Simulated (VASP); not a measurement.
# Mg3Ir (Im-3) in VASP: single point with rpbe exchange, lda correlation

Aim: the single point of Mg3Ir with rpbe exchange, lda correlation.

Everything below comes from runs of VASP 6.6.1. Logs are shortened: lines on timing, memory, paths and dates and some standing lists are left out, and cuts for length are marked.

## (1) The cell of the first run

Symmetry: Im-3, No. 204, cubic system. Conventional cell: a = 7.878 Å, b = 7.878 Å, c = 7.878 Å, α = 90.00°, β = 90.00°, γ = 90.00°. Ir (site symmetry -3) has 6 Mg at 2.23 Å within 2.9 Å. Mg (site symmetry m) has 2 Ir at 2.23 Å and 6 Mg at 2.42 to 3.00 Å within 3.1 Å.

## (2) Single point, rpbe exchange, lda correlation

Input file INCAR:

```
ALGO = Normal ; EDIFF = 1E-6
ENCUT = 600 ; GGA = LIBXC
GGA_COMPAT = F ; ISIF = 2
ISMEAR = -1 ; LASPH = T
LCHARG = F ; LIBXC1 = GGA_X_RPBE
LIBXC2 = LDA_C_PW ; LREAL = F
LWAVE = F ; NBANDS = 44
NELM = 120 ; PREC = Accurate
SIGMA = 0.1
```

Input file KPOINTS:

```
k-points
0
Gamma
  6 6 6
```

Input file POSCAR:

```
Mg3Ir
1.0
   -3.9391870000      3.9391870000      3.9391870000
    3.9391870000     -3.9391870000      3.9391870000
    3.9391870000      3.9391870000     -3.9391870000
Ir Mg
4 12
Direct
    0.5000000000      0.5000000000      0.5000000000
    0.0000000000      0.0000000000      0.5000000000
    0.5000000000      0.0000000000      0.0000000000
    0.0000000000      0.5000000000      0.0000000000
    0.4945000000      0.1538000000      0.3407000000
    0.8131000000      0.1538000000      0.6593000000
    0.5055000000      0.8462000000      0.6593000000
    0.1869000000      0.8462000000      0.3407000000
    0.3407000000      0.4945000000      0.1538000000
    0.6593000000      0.8131000000      0.1538000000
    0.6593000000      0.5055000000      0.8462000000
    0.3407000000      0.1869000000      0.8462000000
    0.1538000000      0.3407000000      0.4945000000
    0.1538000000      0.6593000000      0.8131000000
    0.8462000000      0.6593000000      0.5055000000
    0.8462000000      0.3407000000      0.1869000000
```

Potentials or basis: VASP PAW PBE potentials, release 64 (Ir, Mg).

Launch:

```sh
cat potpaw_PBE.64/Ir/POTCAR potpaw_PBE.64/Mg/POTCAR > POTCAR
mpirun -np 1 vasp_std > vasp.out
```

OUTCAR:

```text
EDIFF = 1E-6
   ENCUT = 600
   GGA = LIBXC
   ISIF = 2
   ISMEAR = -1
   LASPH = T
   LREAL = F
   NELM = 120
   PREC = Accurate

 ion  position               nearest neighbor table
   1  0.500  0.500  0.500-   5 2.23   7 2.23   9 2.23  11 2.23  13 2.23  15 2.23
   2  0.000  0.000  0.500-  13 2.23  15 2.23  10 2.23  12 2.23   6 2.23   8 2.23
   3  0.500  0.000  0.000-   5 2.23   7 2.23  10 2.23  12 2.23  14 2.23  16 2.23
   4  0.000  0.500  0.000-   9 2.23  11 2.23   6 2.23   8 2.23  14 2.23  16 2.23
   5  0.495  0.154  0.341-   3 2.23   1 2.23   8 2.42   6 2.51  10 3.00  16 3.00  15 3.00  11 3.00
                            12 3.29  14 3.29  13 3.29   9 3.29   7 3.49
   6  0.813  0.154  0.659-   2 2.23   4 2.23   7 2.42   5 2.51  11 3.00  13 3.00  14 3.00  10 3.00
                             9 3.29  16 3.29  15 3.29  12 3.29   8 3.49
   7  0.505  0.846  0.659-   3 2.23   1 2.23   6 2.42   8 2.51  12 3.00  14 3.00   9 3.00  13 3.00
                            16 3.29  10 3.29  15 3.29  11 3.29   5 3.49
   8  0.187  0.846  0.341-   2 2.23   4 2.23   5 2.42   7 2.51   9 3.00  15 3.00  12 3.00  16 3.00
                            14 3.29  13 3.29  10 3.29  11 3.29   6 3.49
   9  0.341  0.495  0.154-   4 2.23   1 2.23  12 2.42  10 2.51  14 3.00   8 3.00  15 3.00   7 3.00
                            16 3.29   6 3.29  13 3.29   5 3.29  11 3.49
  10  0.659  0.813  0.154-   2 2.23   3 2.23  11 2.42   9 2.51   5 3.00  15 3.00   6 3.00  14 3.00
                            13 3.29  16 3.29   8 3.29   7 3.29  12 3.49
  11  0.659  0.505  0.846-   4 2.23   1 2.23  10 2.42  12 2.51  16 3.00   6 3.00   5 3.00  13 3.00
                            14 3.29   8 3.29  15 3.29   7 3.29   9 3.49
  12  0.341  0.187  0.846-   2 2.23   3 2.23   9 2.42  11 2.51   7 3.00  13 3.00  16 3.00   8 3.00
                             5 3.29  14 3.29  15 3.29   6 3.29  10 3.49
  13  0.154  0.341  0.495-   2 2.23   1 2.23  16 2.42  14 2.51   6 3.00  12 3.00  11 3.00   7 3.00
                             8 3.29  10 3.29   5 3.29   9 3.29  15 3.49
  14  0.154  0.659  0.813-   3 2.23   4 2.23  15 2.42  13 2.51   9 3.00   7 3.00  10 3.00   6 3.00
                            11 3.29   5 3.29   8 3.29  12 3.29  16 3.49
  15  0.846  0.659  0.505-   2 2.23   1 2.23  14 2.42  16 2.51   8 3.00  10 3.00   5 3.00   9 3.00
                            12 3.29   6 3.29   7 3.29  11 3.29  13 3.49
  16  0.846  0.341  0.187-   3 2.23   4 2.23  13 2.42  15 2.51  11 3.00   5 3.00   8 3.00  12 3.00
                             6 3.29   7 3.29  10 3.29   9 3.29  14 3.49

  LATTYP: Found a body centered cubic cell.
 ALAT       =     7.8783740000

  Lattice vectors:

 A1 = (  -3.9391870000,   3.9391870000,   3.9391870000)
 A2 = (   3.9391870000,  -3.9391870000,   3.9391870000)
 A3 = (   3.9391870000,   3.9391870000,  -3.9391870000)

Analysis of symmetry for initial positions (statically):
=====================================================================
 Subroutine PRICEL returns:
 Original cell was already a primitive cell.

 Routine SETGRP: Setting up the symmetry group for a
[... 156 lines left out ...]
   ISMEAR =    -1;   SIGMA  =   0.10  broadening in eV -4-tet -1-fermi 0-gaus
   EFERMI_NEDOS =   21; number of points for ismear=-14 and -15
   IALGO  =     38    algorithm
   IMIX   =      4    mixing-type and parameters
     AMIX     =   0.40;   BMIX     =  1.00
     AMIX_MAG =   1.60;   BMIX_MAG =  1.00
  volume/ion in A,a.u.               =      15.28       103.12
  Fermi-wavevector in a.u.,A,eV,Ry     =   1.024940  1.936857 14.292961  1.050503
  Thomas-Fermi vector in A             =   2.158754
   LORBIT       =      0    0 simple, 1 ext, 2 COOP (PROOUT), +10 PAW based schemes
   GGA     = LIBXC    functional components
   LHFCALC =     F    Hartree Fock is set to
   AEXX    =    0.0000 exact exchange contribution
   IVDW    =     0    specifies the selected vdW correction
   LEPSILON=     F    determine dielectric tensor
   LRPA    =     F    only Hartree local field effects (RPA)
 non-spin polarized calculation
  energy-cutoff  :      600.00
  volume of cell :      244.50
 maximum number of plane-waves:      8210
 NGX is ok and might be reduce to    56
   NGX = 27   NGY = 27   NGZ = 27

 number of electron      59.9999996 magnetization

 Free energy of the ion-electron system (eV)
  ---------------------------------------------------
  ext. energy  EPLUGINS =         0.00000000
  ---------------------------------------------------
  free energy    TOTEN  =       -11.85616322 eV

  energy without entropy =      -11.67362415  energy(sigma->0) =      -11.76489369

 E-fermi :   5.6749     XC(G=0): -10.2044

 val. band max:        5.6509180870   @ k =   0.3333   0.0000   0.0000
 cond. band min:       5.7052522825   @ k =   0.5000   0.5000   0.3333
 fundamental gap:      0.0543341955
 Fermi energy:         5.6749133602

 k-point     1 :       0.0000    0.0000    0.0000
  band No.  band energies     occupation
      1      -2.7465      2.00000
      2       0.5439      2.00000
      3       0.5439      2.00000
      4       0.9540      2.00000
      5       0.9540      2.00000
      6       0.9540      2.00000
[... 799 lines left out ...]
     41       9.4900      0.00000
     42       9.4900      0.00000
 [bands above 42 left out]

------------------------ aborting loop because EDIFF is reached ----------------------------------------

  FORCE on cell =-STRESS in cart. coord.  units (eV):
  Direction    XX          YY          ZZ          XY          YZ          ZX
  --------------------------------------------------------------------------------------
  -------------------------------------------------------------------------------------
  Total       96.8413541     96.8413541     96.8413541     -0.0000000      0.0000000      0.0000000
  in kB      634.5877006    634.5877006    634.5877006     -0.0000000      0.0000000      0.0000000
  external PRESSURE =     634.5877006 kB  Pullay stress =       0.0000000 kB

 VOLUME and BASIS-vectors are now :
 -----------------------------------------------------------------------------
  energy-cutoff  :      600.00
  volume of cell :      244.50
      direct lattice vectors                 reciprocal lattice vectors
    -3.939187000  3.939187000  3.939187000     0.000000000  0.126929745  0.126929745
     3.939187000 -3.939187000  3.939187000     0.126929745  0.000000000  0.126929745
     3.939187000  3.939187000 -3.939187000     0.126929745  0.126929745  0.000000000

 POSITION                                       TOTAL-FORCE (eV/Angst)
 -----------------------------------------------------------------------------------
      1.96959      1.96959      1.96959         0.000000     -0.000000      0.000000
      1.96959      1.96959     -1.96959         0.000000     -0.000000      0.000000
     -1.96959      1.96959      1.96959         0.000000     -0.000000      0.000000
      1.96959     -1.96959      1.96959         0.000000     -0.000000      0.000000
     -0.00000      2.68416      1.21169         0.000000      0.413916     -0.703455
      0.00000      5.19421      1.21169         0.000000     -0.413916     -0.703455
[... 8 lines left out ...]
      1.25502      2.72749      3.93919        -0.413916      0.703455      0.000000
     -1.25502      2.72749      3.93919         0.413916      0.703455      0.000000
 -----------------------------------------------------------------------------------
    total drift:                                0.000000      0.000000     -0.000000

  FREE ENERGIE OF THE ION-ELECTRON SYSTEM (eV)
  ---------------------------------------------------
  free  energy   TOTEN  =       -11.8561632218 eV

  energy  without entropy=      -11.6736241501  energy(sigma->0) =      -11.76489369
```

OSZICAR:

```text
N       E                     dE             d eps       ncg     rms          rms(c)
DAV:   1     0.456414076973E+03    0.45641E+03   -0.24876E+04  1584   0.131E+03
DAV:   2     0.224848102392E+02   -0.43393E+03   -0.37592E+03  1592   0.297E+02
DAV:   3    -0.145421183257E+02   -0.37027E+02   -0.34839E+02  1920   0.832E+01
DAV:   4    -0.158702611856E+02   -0.13281E+01   -0.13187E+01  1868   0.183E+01
DAV:   5    -0.158930194476E+02   -0.22758E-01   -0.22740E-01  1908   0.226E+00    0.110E+01
DAV:   6    -0.123195349238E+02    0.35735E+01   -0.15013E+01  2420   0.242E+01    0.166E+01
DAV:   7    -0.120475614251E+02    0.27197E+00   -0.88913E-01  2004   0.632E+00    0.907E+00
DAV:   8    -0.118533180237E+02    0.19424E+00   -0.48194E-01  1908   0.473E+00    0.102E+00
DAV:   9    -0.118535861422E+02   -0.26812E-03   -0.37238E-02  1908   0.104E+00    0.351E-01
DAV:  10    -0.118556235218E+02   -0.20374E-02   -0.63904E-03  1740   0.455E-01    0.670E-02
DAV:  11    -0.118560749397E+02   -0.45142E-03   -0.94382E-04  1844   0.142E-01    0.593E-02
DAV:  12    -0.118561377460E+02   -0.62806E-04   -0.79965E-05  1788   0.288E-02    0.131E-02
DAV:  13    -0.118561593279E+02   -0.21582E-04   -0.50767E-05  1732   0.216E-02    0.704E-03
DAV:  14    -0.118561628731E+02   -0.35452E-05   -0.35333E-06  1644   0.689E-03    0.123E-03
DAV:  15    -0.118561632218E+02   -0.34869E-06   -0.65141E-07  1328   0.301E-03
   1 F= -.11856163E+02 E0= -.11764894E+02  d E =-.182539E+00
```

stdout:

```text
POSCAR found type information on POSCAR IrMg
 POSCAR found :  2 types and      16 ions
 scaLAPACK will be used
 -----------------------------------------------------------------------------
|                                                                             |
|                                                                             |
|     You enforced a specific xc type in the INCAR file but a different       |
|     I HOPE YOU KNOW WHAT YOU ARE DOING!                                     |
|                                                                             |
 -----------------------------------------------------------------------------

 LDA part: xc-table for (None,None), standard interpolation
 POSCAR, INCAR and KPOINTS ok, starting setup
 FFT: planning ... GRIDC
 FFT: planning ... GRID_SOFT
 FFT: planning ... GRID
 WAVECAR not read
 entering main loop
```

Wall time 4.6 min (1 thread of AMD EPYC 7R13 (Zen 3), shared host); peak memory 0.49 GiB.

What came out:

| Property | Result |
| --- | --- |
| Free energy | -11.8562 eV |
| Pressure | 63.5 GPa |
| Largest force | 0.816 eV/Å |
| Band gap on the k mesh | zero (bands 30 and 31 overlap by 1.19 eV) |

Forces on the atoms (eV/Å):
```
Ir   0.000  0.000  0.000
Ir   0.000  0.000  0.000
Ir   0.000  0.000  0.000
Ir   0.000  0.000  0.000
Mg   0.000  0.414 -0.703
Mg   0.000 -0.414 -0.703
Mg   0.000 -0.414  0.703
Mg   0.000  0.414  0.703
Mg  -0.703  0.000  0.414
Mg  -0.703  0.000 -0.414
Mg   0.703  0.000 -0.414
Mg   0.703  0.000  0.414
Mg   0.414 -0.703  0.000
Mg  -0.414 -0.703  0.000
Mg  -0.414  0.703  0.000
Mg   0.414  0.703  0.000
```

Levels at points of the mesh, in eV from the Fermi level:
```tsv
k point	band 27	band 28	band 29	band 30	band 31	band 32	band 33	band 34
(0.00, 0.00, 0.00)	-1.93	-1.87	-1.87	-1.87	-0.64	-0.64	0.06	1.78
(0.50, 0.00, 0.00)	-1.30	-0.67	-0.32	-0.26	0.57	0.79	1.33	1.64
(0.50, 0.50, 0.50)	-1.67	-0.74	-0.53	-0.53	-0.53	2.65	2.65	2.65
```

Caveat: the cell stands under pressure; the PAW data sets were made with another functional, which shifts forces and pressure a little; spin-orbit coupling is left out, which moves the levels of the heavy elements.

The gap in the log of VASP goes by the Fermi energy; the results here count the filled bands.